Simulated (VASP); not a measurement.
Level of theory: HSE06 screened hybrid, VASP's PBE PAW potentials (set 64) (plane waves; VASP).

Input for VASP

File KPOINTS:
```
Regular mesh
0
G
1 1 1
```

### INCAR
```
SYSTEM=Ge65
PREC=Normal; ENCUT=400; LREAL=Auto
LASPH=.TRUE.; ISYM=0; NELECT=261.0
EDIFF=1E-5; NELM=50; NELMIN=4
ALGO=Normal; LMAXMIX=4
ISMEAR=0; SIGMA=0.05
GGA=PE; LHFCALC=.TRUE.; AEXX=0.25
HFSCREEN=0.2; PRECFOCK=Fast
ISPIN=2; MAGMOM=65*0.0154; NUPDOWN=1
ISIF=0
LWAVE=.FALSE.; LCHARG=.FALSE.; LORBIT=10
```

**POSCAR**
```
Ge65
1
   11.5673955220     0.0000000000     0.0000000000
    0.0000000000    11.5673955220     0.0000000000
    0.0000000000     0.0000000000    11.5673955220
Ge
65
Direct
  0.4983984456   0.9981994481   0.9994227299
  0.6313436315   0.1199997380   0.1188388548
  0.7506485717   0.2494484985   0.9997950225
  0.8759877935   0.3756292946   0.1237064101
  0.7507750570   0.9981160719   0.2516423491
  0.8759359462   0.1256436562   0.3742444108
  0.9988049656   0.9988371197   0.0009501266
  0.1248664823   0.1248250483   0.1234481801
  0.2467768055   0.2468643546   0.9993078003
  0.3755552291   0.3756784090   0.1183270325
  0.5011385989   0.5007801975   0.9993956053
  0.6265452928   0.6263011681   0.1236250538
  0.7488977969   0.7488236523   0.0010955554
  0.8754551346   0.8756481893   0.1231122272
  0.2467504210   0.9967501496   0.2484562642
  0.3756270290   0.1191576564   0.3741464114
  0.5038711976   0.2431223519   0.2465446523
  0.6320903306   0.3758943846   0.3746688404
  0.7508516937   0.5009120750   0.2489914561
  0.8759780408   0.6263233144   0.3743976144
  0.5013986597   0.9968890677   0.5029561860
  0.6263421527   0.1249770670   0.6249203575
  0.7507805795   0.2469604450   0.5032269217
  0.8759031190   0.3758971196   0.6248572550
  0.7487312504   0.9989136324   0.7508836030
  0.8756427498   0.1246110592   0.8741077113
  0.9977492181   0.4984281562   0.9995414169
  0.1195051056   0.6318453946   0.1183844828
  0.2496978360   0.7504321404   0.9994356512
  0.3757264646   0.8759090548   0.1231879714
  0.9975314131   0.2470549358   0.2488682383
  0.1202397693   0.3757658950   0.3745519848
  0.2430571292   0.5045755510   0.2459166949
  0.3757603206   0.6328294166   0.3743352979
  0.5013593255   0.7511566267   0.2487195767
  0.6269429211   0.8759535086   0.3743798925
  0.9976007626   0.9979183762   0.5004630315
  0.1204604045   0.1203805569   0.6299323796
  0.2450995266   0.2440109777   0.5061066644
  0.3760967153   0.3762109959   0.6308624633
  0.5042121450   0.5046755727   0.5071646068
  0.6318511938   0.6320278191   0.6306273526
  0.7508759552   0.7505553137   0.5003900243
  0.8759845956   0.8760795468   0.6253940354
  0.2497044213   0.9976712977   0.7527148445
  0.3758574461   0.1256019398   0.8741999034
  0.5015906242   0.2470683019   0.7529829524
  0.6268593233   0.3756883153   0.8744381395
  0.7507162906   0.4984844740   0.7523013271
  0.8757023327   0.6270482504   0.8745470586
  0.9976158902   0.7505452634   0.2515317665
  0.1249031202   0.8758730162   0.3742039994
  0.9974052884   0.5011171308   0.5031172694
  0.1250217662   0.6264685940   0.6251336704
  0.2467098997   0.7510766211   0.5033038116
  0.3758720375   0.8760120294   0.6250495096
  0.9975339152   0.2494969365   0.7524476500
  0.1250771073   0.3758127573   0.8743238549
  0.2468651369   0.5013637761   0.7531129269
  0.3758661844   0.6264340492   0.8743600306
  0.4984550822   0.7507079845   0.7523719425
  0.6268842557   0.8757866656   0.8746110629
  0.9989908054   0.7489071119   0.7510347433
  0.1246882675   0.8758032801   0.8742591161
  0.3757800283   0.3767981974   0.3746130237
```

POTCAR, in this order: Ge (PBE.64 set). Program: vasp_gam. Read from the step before: WAVECAR.

The resulting files:

File OSZICAR:
```
       N       E                     dE             d eps       ncg     rms          rms(c)
DAV:   1    -0.332496659066E+03   -0.33250E+03   -0.23817E+01   656   0.115E+01    0.704E+00
DAV:   2    -0.333316283019E+03   -0.81962E+00   -0.91439E-01   696   0.127E+00    0.468E+00
DAV:   3    -0.333271130361E+03    0.45153E-01   -0.11481E-01   704   0.581E-01    0.279E+00
DAV:   4    -0.333250230835E+03    0.20900E-01   -0.33773E-02   744   0.310E-01    0.161E+00
DAV:   5    -0.333247306452E+03    0.29244E-02   -0.58618E-03   720   0.149E-01    0.949E-01
DAV:   6    -0.333254790098E+03   -0.74836E-02   -0.62984E-03   728   0.143E-01    0.556E-01
DAV:   7    -0.333256820367E+03   -0.20303E-02   -0.46189E-03   712   0.113E-01    0.315E-01
DAV:   8    -0.333256557879E+03    0.26249E-03   -0.13220E-03   728   0.594E-02    0.180E-01
DAV:   9    -0.333256453250E+03    0.10463E-03   -0.21172E-04   712   0.255E-02    0.105E-01
DAV:  10    -0.333256436814E+03    0.16436E-04   -0.70994E-05   704   0.155E-02    0.609E-02
DAV:  11    -0.333256448087E+03   -0.11273E-04   -0.29718E-05   520   0.995E-03    0.357E-02
DAV:  12    -0.333256461036E+03   -0.12949E-04   -0.13977E-05   400   0.681E-03    0.207E-02
DAV:  13    -0.333256469910E+03   -0.88739E-05   -0.55723E-06   376   0.421E-03
   1 F= -.33325647E+03 E0= -.33325619E+03  d E =-.559747E-03  mag=     1.0000
```

### OUTCAR
```
------------------------ aborting loop because EDIFF is reached ----------------------------------------
  volume of cell :     1547.77
      direct lattice vectors                 reciprocal lattice vectors
    11.567395522  0.000000000  0.000000000     0.086449884  0.000000000  0.000000000
     0.000000000 11.567395522  0.000000000     0.000000000  0.086449884  0.000000000
     0.000000000  0.000000000 11.567395522     0.000000000  0.000000000  0.086449884
 POSITION                                       TOTAL-FORCE (eV/Angst)
 -----------------------------------------------------------------------------------
      5.76517     11.54657     11.56072         0.262990      0.194640     -0.282006
      7.30300      1.38808      1.37466        -0.208086     -0.210412      0.227733
      8.68305      2.88547     11.56502         0.232774      0.183867     -0.286575
     10.13290      4.34505      1.43096        -0.245145     -0.222183      0.260107
      8.68451     11.54560      2.91085         0.239310      0.173820     -0.291094
     10.13230      1.45337      4.32903        -0.241176     -0.252482      0.275938
     11.55357     11.55394      0.01099         0.181257      0.200637     -0.325178
      1.44438      1.44390      1.42797        -0.200500     -0.246831      0.244284
      2.85456      2.85558     11.55939         0.214183      0.265238     -0.313312
      4.34420      4.34562      1.36874        -0.195583     -0.226494      0.288403
      5.79687      5.79272     11.56040         0.177600      0.217452     -0.313188
      7.24750      7.24467      1.43002        -0.190006     -0.212649      0.241551
      8.66280      8.66194      0.01267         0.248545      0.294118     -0.309850
     10.12674     10.12897      1.42409        -0.222661     -0.250776      0.348629
      2.85426     11.52980      2.87399         0.231708      0.253852     -0.207382
      4.34503      1.37834      4.32790        -0.124566     -0.154862      0.233294
      5.82848      2.81229      2.85188         0.176896      0.197765     -0.216000
      7.31164      4.34812      4.33394        -0.207005     -0.255547      0.267191
      8.68540      5.79425      2.88018         0.200286      0.193301     -0.214114
     10.13278      7.24493      4.33081        -0.245240     -0.221440      0.237318
      5.79988     11.53141      5.81789         0.143043      0.249914     -0.310253
      7.24515      1.44566      7.22870        -0.179711     -0.249050      0.292625
      8.68458      2.85669      5.82102         0.210761      0.285559     -0.314551
     10.13192      4.34815      7.22797        -0.242033     -0.259328      0.282528
      8.66087     11.55483      8.68577         0.273865      0.199472     -0.196384
     10.12891      1.44143     10.11115        -0.233280     -0.180532      0.248661
     11.54136      5.76552     11.56209         0.173560      0.305215     -0.304993
      1.38236      7.30881      1.36940        -0.178041     -0.215006      0.213918
      2.88835      8.68055     11.56087         0.136922      0.266014     -0.291336
      4.34618     10.13199      1.42496        -0.188904     -0.257277      0.263302
     11.53884      2.85778      2.87876         0.235953      0.278216     -0.212682
      1.39086      4.34663      4.33259        -0.114375     -0.170156      0.209948
      2.81154      5.83662      2.84462         0.156722      0.196554     -0.209551
      4.34657      7.32019      4.33008        -0.216742     -0.258533      0.262157
      5.79942      8.68893      2.87704         0.166374      0.252954     -0.226042
      7.25210     10.13250      4.33060        -0.170895     -0.260079      0.233717
     11.53964     11.54332      5.78905         0.206988      0.207899     -0.196971
      1.39341      1.39249      7.28668        -0.187388     -0.220154      0.242764
      2.83516      2.82257      5.85434         0.177333      0.225985     -0.246669
      4.35046      4.35178      7.29744        -0.146338     -0.207075      0.219078
      5.83242      5.83778      5.86657         0.158633      0.175907     -0.232133
      7.30887      7.31092      7.29472        -0.226835     -0.246052      0.211009
      8.68568      8.68197      5.78821         0.234225      0.264090     -0.219635
     10.13286     10.13396      7.23418        -0.229388     -0.247884      0.203967
      2.88843     11.54046      8.70695         0.146029      0.233071     -0.225098
      4.34769      1.45289     10.11222        -0.228822     -0.258666      0.259677
      5.80210      2.85794      8.71005         0.154034      0.270885     -0.242441
      7.25113      4.34574     10.11497        -0.161381     -0.221940      0.256631
      8.68383      5.76617      8.70217         0.224328      0.268060     -0.190827
     10.12960      7.25332     10.11623        -0.219015     -0.328951      0.254835
     11.53982      8.68185      2.90957         0.161136      0.295194     -0.301767
      1.44480     10.13157      4.32857        -0.201931     -0.251770      0.276202
     11.53738      5.79662      5.81976         0.233816      0.183612     -0.313865
      1.44618      7.24661      7.23117        -0.203139     -0.214840      0.288613
      2.85379      8.68800      5.82191         0.229553      0.266041     -0.310372
      4.34786     10.13318      7.23019        -0.232988     -0.257402      0.283546
     11.53887      2.88603      8.70386         0.216754      0.182115     -0.207392
      1.44682      4.34717     10.11365        -0.207793     -0.257483      0.253484
      2.85559      5.79947      8.71156         0.225608      0.189522     -0.243069
      4.34779      7.24621     10.11407        -0.193752     -0.207298      0.255171
      5.76583      8.68374      8.70298         0.240220      0.244982     -0.198475
      7.25142     10.13057     10.11697        -0.293978     -0.237141      0.247794
     11.55572      8.66290      8.68752         0.182110      0.307474     -0.205636
      1.44232     10.13076     10.11290        -0.137946     -0.256799      0.251663
      4.34680      4.35857      4.33330         0.021129     -0.006332      0.023103
 -----------------------------------------------------------------------------------
    total drift:                                0.027288      0.010859     -0.017038
  FREE ENERGIE OF THE ION-ELECTRON SYSTEM (eV)
  ---------------------------------------------------
  free  energy   TOTEN  =      -333.2564699101 eV

  energy  without entropy=     -333.2559101631  energy(sigma->0) =     -333.25619004

  exchange ACFDT corr.  =         0.00000000  see jH, gK, PRB 81, 115126

 total charge

# of ion       s       p       d       tot
------------------------------------------
    1        1.151   1.257   0.060   2.468
    2        1.159   1.240   0.059   2.458
    3        1.137   1.264   0.060   2.462
    4        1.151   1.253   0.060   2.464
    5        1.138   1.264   0.060   2.461
    6        1.144   1.257   0.060   2.462
    7        1.147   1.258   0.060   2.465
    8        1.130   1.272   0.060   2.462
    9        1.135   1.260   0.060   2.454
   10        1.171   1.203   0.057   2.432
   11        1.153   1.250   0.059   2.462
   12        1.130   1.272   0.060   2.462
   13        1.133   1.266   0.061   2.460
   14        1.146   1.257   0.060   2.462
   15        1.136   1.260   0.060   2.456
   16        1.159   1.212   0.058   2.429
   17        1.166   1.219   0.064   2.450
   18        1.151   1.215   0.058   2.424
   19        1.137   1.259   0.060   2.455
   20        1.144   1.256   0.060   2.460
   21        1.152   1.251   0.059   2.463
   22        1.130   1.272   0.060   2.463
   23        1.136   1.258   0.060   2.454
...
```
(Selected blocks of OUTCAR.)

The cell is charged, with a uniform compensating background. The supercell is sampled at Γ alone, which is coarse: total energies, pressure and levels can be off, energies of defects by several tenths of an eV.

The cell is a supercell with a defect, built from Ge (diamond): Ge_i, charge -1. The extra electron isn't localised on the interstitial: its spin moment is spread over the whole cell, at most 0.03 μB on any atom, as for an electron in the conduction band. So the energy isn't that of a localised -1 defect state. The cell's shape comes from a PBE relaxation, and the atoms aren't relaxed at HSE06: forces reach 0.49 eV/Å. They are large even far from the interstitial and point in opposite directions on the two sublattices of the diamond structure, because the starting geometry has these sublattices shifted against each other throughout the cell. So the forces don't show the strain around the interstitial.
